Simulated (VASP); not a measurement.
Input:

```
CELL_PARAMETERS angstrom
      0.00000     4.90170     4.90170
      4.90170     0.00000     4.90170
      4.90170     4.90170     0.00000
ATOMIC_POSITIONS crystal
  Ti 0.12500 0.12500 0.62500
  Ti 0.12500 0.62500 0.12500
  Ti 0.12500 0.12500 0.12500
  Ti 0.62500 0.12500 0.12500
  S  0.37258 0.37258 0.37258
  S  0.36773 0.87742 0.87742
  S  0.37258 0.37258 0.88227
  S  0.87742 0.36773 0.87742
  S  0.88227 0.37258 0.37258
  S  0.87742 0.87742 0.87742
  S  0.37258 0.88227 0.37258
  S  0.87742 0.87742 0.36773
```

All values below come from r2SCAN meta-GGA, VASP's PBE PAW potentials (set 64) (plane waves; VASP). Run with 400 eV cut-off, 5×5×5 Γ-centred mesh, first-order Methfessel-Paxton smearing of 0.10 eV, potentials Ti_sv S.

Task: Predict the energy per atom (σ→0), band gap (on the k-mesh) with the smallest direct gap where there is one.

Result: 
```
Item                                                         Value
------------------------  ----------------------------------------
band gap (on the k-mesh)  none (metal, semimetal or under 0.01 eV)
energy per atom (σ→0)                              -11.144 eV/atom
```

Total energies compare only between runs with the same potentials, cut-off and functional.

The structure comes from a computed database's TiS2 entry (Fd-3m); how it stands against other phases isn't given here. It was relaxed first. The start is the result of an earlier pass.
